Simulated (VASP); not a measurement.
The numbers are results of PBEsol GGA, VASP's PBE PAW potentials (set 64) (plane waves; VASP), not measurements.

VASP ran on this input.

INCAR:
```
SYSTEM = Si2W
PREC = Accurate
ENCUT = 400
EDIFF = 1E-6
NELM = 100
ALGO = Normal
LREAL = .FALSE.
LASPH = .TRUE.
ISMEAR = 1
SIGMA = 0.1
GGA = PS
LMAXMIX = 6
LWAVE = .FALSE.
LCHARG = .FALSE.
IBRION = 2
ISIF = 3
NSW = 60
EDIFFG = -0.02
```

### POSCAR
```
Si2W
1
   -1.6029142791     1.6029142791     3.9063597334
    1.6029142791    -1.6029142791     3.9063597334
    1.6029142791     1.6029142791    -3.9063597334
Si W
2 1
Direct
  0.3346988916   0.3346988916   0.0000000000
  0.6653011084   0.6653011084   0.0000000000
  0.0000000000   0.0000000000   0.0000000000
```

### KPOINTS
```
K-points
0
gamma
 12 12 12
0 0 0
```

POTCAR, in this order: Si W_sv (PBE.64 set). Program: vasp_std.

Unless said otherwise, spin-orbit coupling is left out, though it shifts the bands of the heavy elements here.

Q: What does the run give for the energy per atom (σ→0), volume per atom, band gap (on the k-mesh)?

A: 
```yaml
energy per atom (σ→0): -8.880 eV/atom
band gap (on the k-mesh): none (metal, semimetal or under 0.01 eV)
volume_per_atom: 13.38 Å³/atom
```

OSZICAR:
```
...
DAV:   5    -0.266395197476E+02    0.25611E-06   -0.16198E-06  4093   0.109E-02
   2 F= -.26639520E+02 E0= -.26639562E+02  d E =-.168909E-03
       N       E                     dE             d eps       ncg     rms          rms(c)
DAV:   1    -0.266396190745E+02   -0.99071E-04   -0.23343E-03  5471   0.496E-01    0.446E-02
DAV:   2    -0.266395664874E+02    0.52587E-04   -0.96237E-05  6101   0.841E-02    0.225E-02
DAV:   3    -0.266395504624E+02    0.16025E-04   -0.43319E-05  6304   0.511E-02    0.799E-03
DAV:   4    -0.266395503332E+02    0.12924E-06   -0.27618E-06  4930   0.121E-02
   3 F= -.26639550E+02 E0= -.26639588E+02  d E =-.199494E-03
```

The structure comes from a measured Si2W entry (I4/mmm) of the Crystallography Open Database, whose conditions weren't checked. This run relaxes it. Symmetry was kept, so distortions that lower it aren't found. The start is the result of an earlier pass.
